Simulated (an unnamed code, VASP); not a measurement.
# ZnGeSb2 (alpha-NaFeO2 type (invented)): VASP beside the unnamed code

Aim: how closely do two programs agree when they are given the same cell, functional and k mesh? The cell is generated by rule, not measured, and may not be a known phase. The cell is taken from a series of runs on this material, whose earlier steps may have relaxed, scaled, displaced or heated it; both programs get it as it stands.

Main program and level: unnamed code; plane waves, with VASP 6.6.1 beside it; PBEsol.

### 1. The starting structure

It takes space group R-3m (No. 166, trigonal). Conventional cell: a = 4.004 Å, b = 4.004 Å, c = 19.511 Å, α = 90.00°, β = 90.00°, γ = 120.00°. Zn has 6 Sb at 2.79 Å nearest. Nearest to Ge lie 6 Sb at 2.86 Å. Nearest to Sb lie 3 Zn at 2.79 Å and 3 Ge at 2.86 Å. Farther neighbours are not listed.

### 2. VASP: relaxation of cell and atoms, PBEsol

The relaxed volume is the usual yardstick between codes: in a stiff, nearly cubic crystal its relative difference is about their pressure difference at one cell divided by the bulk modulus.

Lines of VASP's logs that name or quote its potential files are left out.

The input, INCAR:

```
SYSTEM = ZnGeSb2
PREC = Accurate
ENCUT = 500
EDIFF = 1E-07
NELM = 120
ISMEAR = 0
SIGMA = 0.1
LREAL = .FALSE.
ALGO = Normal
GGA = PS
NBANDS = 24
LORBIT = 11
LWAVE = .FALSE.
LCHARG = .FALSE.
ISIF = 3
IBRION = 2
NSW = 80
EDIFFG = -0.005
LASPH = .TRUE.
GGA_COMPAT = .FALSE.
NELMIN = 4
KPAR = 2
```

The input, POSCAR:

```
ZnGeSb2
1.0
    2.0020290000      1.1558720000      6.5037870000
   -2.0020290000      1.1558720000      6.5037870000
    0.0000000000     -2.3117430000      6.5037870000
Zn Ge Sb
1 1 2
Direct
    0.0000000000      0.0000000000      0.0000000000
    0.4999999535      0.4999999535      0.5000001698
    0.2531595970      0.2531595970      0.2531597065
    0.7468403101      0.7468403101      0.7468406331
```

The input, KPOINTS:

```
Automatic mesh
0
Gamma
12 12 12
0 0 0
```

Potentials, in the order of the species: Zn, Ge_d and Sb (PBE family, release 64).

On the command line:

```console
$ mpirun -np 2 vasp_std
```

Numbers of over 12 decimals in the logs are rounded to 6 here.

The program printed:

```text
[banner, memory and clock lines left out]
running    2 mpi-ranks, on    1 nodes
 distrk:  each k-point on    1 cores,    2 groups
 distr:  one band on    1 cores,    1 groups

 POSCAR found type information on POSCAR ZnGeSb
 POSCAR found :  3 types and       4 ions
|                                                                             |
|               ----> ADVICE to this user running VASP <----                  |
|                                                                             |
|     You enforced a specific xc type in the INCAR file but a different       |
|     [... a line on the potential file left out ...]
|     I HOPE YOU KNOW WHAT YOU ARE DOING!                                     |
|                                                                             |

 LDA part: xc-table for (Slater+PW92), standard interpolation
 POSCAR, INCAR and KPOINTS ok, starting setup
 FFT: planning ... GRIDC
 FFT: planning ... GRID_SOFT
 FFT: planning ... GRID
 WAVECAR not read
 entering main loop
       N       E                     dE             d eps       ncg     rms          rms(c)
DAV:   1     0.240615024588E+03    0.24062E+03   -0.16592E+04 10168   0.243E+03
DAV:   2     0.156300358145E+02   -0.22498E+03   -0.21973E+03  9536   0.553E+02
DAV:   3    -0.144249721972E+02   -0.30055E+02   -0.29736E+02 11136   0.136E+02
DAV:   4    -0.154788165050E+02   -0.10538E+01   -0.10532E+01 10256   0.272E+01
DAV:   5    -0.155017103373E+02   -0.22894E-01   -0.22893E-01 11336   0.449E+00    0.445E+00
DAV:   6    -0.152348212399E+02    0.26689E+00   -0.15536E+00 11032   0.255E+01    0.328E+00
DAV:   7    -0.152204687727E+02    0.14352E-01   -0.17759E-01 10600   0.633E+00    0.168E+00
DAV:   8    -0.152165082906E+02    0.39605E-02   -0.24476E-02 11920   0.156E+00    0.195E-01
DAV:   9    -0.152160133892E+02    0.49490E-03   -0.25600E-03 11024   0.107E+00    0.750E-02
DAV:  10    -0.152160211603E+02   -0.77711E-05   -0.48654E-04 11112   0.236E-01    0.196E-02
DAV:  11    -0.152160151477E+02    0.60126E-05   -0.39008E-05 12912   0.966E-02    0.900E-03
DAV:  12    -0.152160154311E+02   -0.28344E-06   -0.54301E-06 11264   0.261E-02    0.174E-03
DAV:  13    -0.152160153428E+02    0.88312E-07   -0.47867E-07 10360   0.588E-03
   1 F= -.15216015E+02 E0= -.15210945E+02  d E =-.152160E+02
 curvature:   0.00 expect dE= 0.000E+00 dE for cont linesearch  0.000E+00
 trial: gam= 0.00000 g(F)=  0.418E-07 g(S)=  0.123E-03 ort = 0.000E+00 (trialstep = 0.100E+01)
 search vector abs. value=  0.123E-03
 bond charge predicted
       N       E                     dE             d eps       ncg     rms          rms(c)
DAV:   1    -0.152175669608E+02   -0.15515E-02   -0.21094E-02 11600   0.247E+00    0.257E-01
DAV:   2    -0.152163585086E+02    0.12085E-02   -0.40264E-03 10944   0.135E+00    0.106E-01
DAV:   3    -0.152161316034E+02    0.22691E-03   -0.23084E-04 12600   0.240E-01    0.505E-02
DAV:   4    -0.152160608308E+02    0.70773E-04   -0.79110E-05 12408   0.958E-02    0.127E-02
DAV:   5    -0.152160581897E+02    0.26411E-05   -0.58765E-06 11456   0.270E-02    0.752E-03
DAV:   6    -0.152160574634E+02    0.72632E-06   -0.20917E-06 10864   0.158E-02    0.150E-03
DAV:   7    -0.152160574658E+02   -0.23683E-08   -0.20302E-07  7408   0.609E-03
   2 F= -.15216057E+02 E0= -.15210973E+02  d E =-.421230E-04
 trial-energy change:   -0.000042  1 .order   -0.000045   -0.000123    0.000033
 step:   0.7688(harm=  0.7878)  dis= 0.00002  next Energy=   -15.216061 (dE=-0.460E-04)
 reached required accuracy - stopping structural energy minimisation
```

Parts of OUTCAR (step 2):

```text
ion  position               nearest neighbor table
   1  0.000  0.000  0.000-   3 2.79   3 2.79   3 2.79   4 2.79   4 2.79   4 2.79
   2  0.500  0.500  0.500-   4 2.86   3 2.86   4 2.86   4 2.86   3 2.86   3 2.86
   3  0.253  0.253  0.253-   1 2.79   1 2.79   1 2.79   2 2.86   2 2.86   2 2.86
   4  0.747  0.747  0.747-   1 2.79   1 2.79   1 2.79   2 2.86   2 2.86   2 2.86

  LATTYP: Found a trigonal (rhomboedric) cell.
 ALAT       =     6.9024202667
 COS(alpha) =     0.8317450203

 Subroutine GETGRP returns: Found 12 space group operations
 (whereof 12 operations were pure point group operations)

The static configuration has the point symmetry D_3d.

 Found    189 irreducible k-points:

   k-points           NKPTS =    189   k-points in BZ     NKDIM =    189   number of bands    NBANDS=     24

   dimension x,y,z NGX =    50 NGY =   50 NGZ =   50
   dimension x,y,z NGXF=   100 NGYF=  100 NGZF=  100

   ENCUT  =  500.0 eV  36.75 Ry    6.06 a.u.  12.58 12.58 12.58*2*pi/ulx,y,z

   NELECT =      36.0000    total number of electrons

 k-points in reciprocal lattice and weights: Automatic mesh
   0.00000000  0.00000000  0.00000000       0.001
   0.08333333 -0.00000000  0.00000000       0.003
   0.16666667 -0.00000000  0.00000000       0.003
   0.25000000  0.00000000  0.00000000       0.003
   0.33333333  0.00000000  0.00000000       0.003
   0.41666667  0.00000000  0.00000000       0.003
   0.50000000  0.00000000  0.00000000       0.002
   0.08333333  0.08333333  0.00000000       0.003
   0.16666667  0.08333333  0.00000000       0.007
[...]
-0.41666667  0.50000000  0.41666667       0.003
   0.50000000  0.50000000  0.50000000       0.001

 average (electrostatic) potential at core
       1 -33.0272       2 -72.4537       3 -85.9619       4 -85.9619

 E-fermi :   6.4681

 k-point     1 :       0.0000    0.0000    0.0000
  band No.  band energies     occupation
    ...
     13      -0.6788      2.00000
     14       6.0928      2.00000
     15       6.2645      1.99602
     16       6.2645      1.99602
     17       6.4705      0.97271
     18       7.0967      0.00000
     19       7.0967      0.00000
     20       8.5608      0.00000
     21       8.5608      0.00000
     22       9.2732      0.00000
    ...

 k-point     2 :       0.0833   -0.0000    0.0000
  band No.  band energies     occupation
    ...
     13      -0.6711      2.00000
     14       4.8539      2.00000
     15       5.9779      2.00000
     16       6.0515      2.00000
     17       6.5129      0.52619
     18       6.8378      0.00000
     19       7.4479      0.00000
     20       8.2655      0.00000
     21       8.9787      0.00000
     22       9.9642      0.00000
    ...

 k-point     3 :       0.1667   -0.0000    0.0000
  band No.  band energies     occupation
    ...
     14       3.5700      2.00000
     15       4.5365      2.00000
     16       5.5946      2.00000
     17       6.3259      1.95573
     18       6.3720      1.82579
     19       7.3043      0.00000
     20       9.0070      0.00000
     21       9.7893      0.00000
     22       9.9403      0.00000
     23      11.2710      0.00000
    ...

  Total       -0.0163073     -0.0163073     -0.0147230      0.0000000     -0.0000000      0.0000000
  in kB       -0.2887217     -0.2887216     -0.2606717      0.0000000     -0.0000000      0.0000000
  external PRESSURE =      -0.2793717 kB  Pullay stress =       0.0000000 kB

  energy-cutoff  :      500.00
  volume of cell :       90.49
      direct lattice vectors                 reciprocal lattice vectors
     2.003402025  1.156664716  6.508571466     0.249575469  0.144092504  0.051214508
    -2.003402025  1.156664716  6.508571466    -0.249575469  0.144092504  0.051214508
     0.000000000 -2.313328431  6.508571466     0.000000000 -0.288185007  0.051214530

 POSITION                                       TOTAL-FORCE (eV/Angst)
 -----------------------------------------------------------------------------------
      0.00000     -2.31333      6.50857        -0.000000     -0.000000     -0.000000
      0.00000      0.00000      9.76286         0.000000      0.000000     -0.000000
      0.00000      0.00000      4.94309         0.000000     -0.000000     -0.001501
      0.00000      0.00000     14.58262        -0.000000      0.000000      0.001501
 -----------------------------------------------------------------------------------
    total drift:                               -0.000000      0.000385     -0.000392

  FREE ENERGIE OF THE ION-ELECTRON SYSTEM (eV)
  ---------------------------------------------------
  free  energy   TOTEN  =       -15.2160574658 eV

  energy  without entropy=      -15.2058895232  energy(sigma->0) =      -15.21097349

 reached required accuracy - stopping structural energy minimisation

 total charge
# of ion       s       p       d       tot
------------------------------------------
    1        0.622   0.417   9.727  10.765
    2        1.221   1.003  10.019  12.242
    3        1.189   1.183   0.039   2.411
    4        1.189   1.183   0.039   2.411
--------------------------------------------------
tot          4.220   3.785  19.824  27.829

[... 3 further parts left out ...]
```

(Continued in part 2 of 2.)

[Lines on the potential files, build, host, timing and source positions are cut from VASP's logs without a mark.]

[Logs are printed without paths, hosts, clocks, repeated set-up lines and the standing remarks that a program may print on its own settings, such as how far it seeks lower states.]

[Hosts, paths, dates, database ids (printed as entryN), source tags and the programs' standing remarks are cut or masked in the printed files.]

[VASP runs that did not converge can be left out without a line of their own.]
